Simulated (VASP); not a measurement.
Computed with AM05 GGA, VASP's PBE PAW potentials (set 64) (plane waves; VASP).

VASP ran on this input.

### KPOINTS
```
K-points
0
Gamma
 6 6 4
0 0 0
```

POSCAR:
```
ZrS2
1.0
  1.8666000000  -3.2330460000   0.0000000000
  1.8666000000   3.2330460000   0.0000000000
  0.0000000000   0.0000000000   5.9364000000
Zr S
1 2
direct
  0.0000000000   0.0000000000   0.0000000000
  0.3333330000   0.6666670000   0.2500000000
  0.6666670000   0.3333330000   0.7500000000
```

INCAR:
```
! general
SYSTEM =ZrS2
PREC   =Accurate
ENCUT  =400   ! plane-wave cut-off (eV)
LREAL  =.False.   ! projection in real space or not
LASPH  =.True.   ! aspherical one-centre terms

! electronic loop
EDIFF  =1E-6   ! SCF stop (eV)
NELM   =100
ALGO   =Normal
LMAXMIX=4   ! l cut-off of mixed one-centre charges

! smearing
ISMEAR =0
SIGMA  =0.05   ! width (eV)

! functional
GGA    =AM   ! AM05

! ions
ISIF   =2

! output
LWAVE  =.False.
LCHARG =.False.
```

POTCAR, in this order: Zr_sv S (PBE.64 set). Program: vasp_std.

The resulting files:

File OSZICAR:
```
       N       E                     dE             d eps       ncg     rms          rms(c)
DAV:   1     0.147895082096E+03    0.14790E+03   -0.10493E+04   768   0.113E+03
DAV:   2    -0.164264439188E+02   -0.16432E+03   -0.16198E+03  1032   0.283E+02
DAV:   3    -0.237715742259E+02   -0.73451E+01   -0.73348E+01  1400   0.588E+01
DAV:   4    -0.238761726513E+02   -0.10460E+00   -0.10458E+00  1064   0.658E+00
DAV:   5    -0.238810222711E+02   -0.48496E-02   -0.48495E-02  1240   0.923E-01    0.149E+01
DAV:   6    -0.217623898419E+02    0.21186E+01   -0.92751E+00   936   0.163E+01    0.746E+00
DAV:   7    -0.216937894387E+02    0.68600E-01   -0.61009E-01  1152   0.475E+00    0.334E+00
DAV:   8    -0.216888237624E+02    0.49657E-02   -0.91129E-02  1088   0.203E+00    0.671E-01
DAV:   9    -0.216897066739E+02   -0.88291E-03   -0.97976E-03  1104   0.730E-01    0.429E-01
DAV:  10    -0.216900209990E+02   -0.31433E-03   -0.19780E-03  1112   0.338E-01    0.154E-01
DAV:  11    -0.216899892320E+02    0.31767E-04   -0.24736E-04  1024   0.954E-02    0.470E-02
DAV:  12    -0.216900254061E+02   -0.36174E-04   -0.98934E-05   912   0.601E-02    0.282E-02
DAV:  13    -0.216900243076E+02    0.10985E-05   -0.33388E-06   880   0.108E-02    0.151E-02
DAV:  14    -0.216900259526E+02   -0.16450E-05   -0.38494E-06  1000   0.110E-02    0.120E-03
DAV:  15    -0.216900262964E+02   -0.34384E-06   -0.72226E-07   632   0.529E-03
   1 F= -.21690026E+02 E0= -.21690026E+02  d E =-.191451E-13
```

**OUTCAR**
```
------------------------ aborting loop because EDIFF is reached ----------------------------------------
  FORCE on cell =-STRESS in cart. coord.  units (eV):
  Direction    XX          YY          ZZ          XY          YZ          ZX
  --------------------------------------------------------------------------------------
  Total       -3.0282626     -3.0282625     -2.1838089      0.0000000     -0.0000000      0.0000000
  in kB      -67.7154577    -67.7154561    -48.8324957      0.0000000     -0.0000000      0.0000000
  external PRESSURE =     -61.4211365 kB  Pullay stress =       0.0000000 kB
  volume of cell :       71.65
      direct lattice vectors                 reciprocal lattice vectors
     1.866600000 -3.233046000  0.000000000     0.267866710 -0.154652919  0.000000000
     1.866600000  3.233046000  0.000000000     0.267866710  0.154652919  0.000000000
     0.000000000  0.000000000  5.936400000     0.000000000  0.000000000  0.168452261
 POSITION                                       TOTAL-FORCE (eV/Angst)
 -----------------------------------------------------------------------------------
      0.00000      0.00000      0.00000         0.000000     -0.000000      0.000000
      1.86660      1.07768      1.48410        -0.000000      0.000000     -0.888635
      1.86660     -1.07768      4.45230         0.000000     -0.000000      0.888635
 -----------------------------------------------------------------------------------
    total drift:                               -0.000000     -0.000000      0.000000
  FREE ENERGIE OF THE ION-ELECTRON SYSTEM (eV)
  ---------------------------------------------------
  free  energy   TOTEN  =       -21.6900262964 eV

  energy  without entropy=      -21.6900262964  energy(sigma->0) =      -21.69002630
```
(Selected blocks of OUTCAR.)

OUTCAR:
```
 val. band max:        4.2297457130   @ k =   0.0000   0.0000   0.0000

 cond. band min:       5.0200362715   @ k =   0.5000   0.0000   0.5000


 Fermi energy:         4.4697916293

 k-point     1 :       0.0000    0.0000    0.0000
  band No.  band energies     occupation
      1     -44.9314      2.00000
      2     -23.0084      2.00000
      3     -22.8730      2.00000
      4     -22.8730      2.00000
      5      -8.2937      2.00000
      6      -6.9340      2.00000
      7      -0.0883      2.00000
      8       1.5279      2.00000
      9       1.5279      2.00000
     10       4.0406      2.00000
     11       4.0406      2.00000
     12       4.2297      2.00000
     13       5.6428      0.00000
     14       5.6428      0.00000
     15       6.3263      0.00000
     16       8.7408      0.00000

 k-point     2 :       0.1667    0.0000    0.0000
  band No.  band energies     occupation
      1     -44.9278      2.00000
      2     -22.9974      2.00000
      3     -22.9262      2.00000
      4     -22.8847      2.00000
      5      -8.0467      2.00000
      6      -6.9875      2.00000
      7       0.2674      2.00000
      8       1.3270      2.00000
      9       1.6701      2.00000
     10       2.6611      2.00000
     11       3.4795      2.00000
     12       4.0837      2.00000
     13       5.6493      0.00000
     14       6.2838      0.00000
     15       6.6296      0.00000
     16       8.5123      0.00000

 k-point     3 :       0.3333    0.0000    0.0000
  band No.  band energies     occupation
      1     -44.9205      2.00000
      2     -23.0314      2.00000
      3     -22.9743      2.00000
      4     -22.9079      2.00000
      5      -7.5207      2.00000
      6      -7.0698      2.00000
      7       0.6323      2.00000
      8       1.2334      2.00000
      9       1.4614      2.00000
     10       1.8398      2.00000
     11       2.9903      2.00000
     12       3.1399      2.00000
     13       5.3205      0.00000
...
```

The compound is ZrS2 in the 1T layered structure. The cell was not relaxed at this level. The run is one of a series of settings (GGA = AM against the base run), some of them coarse on purpose.
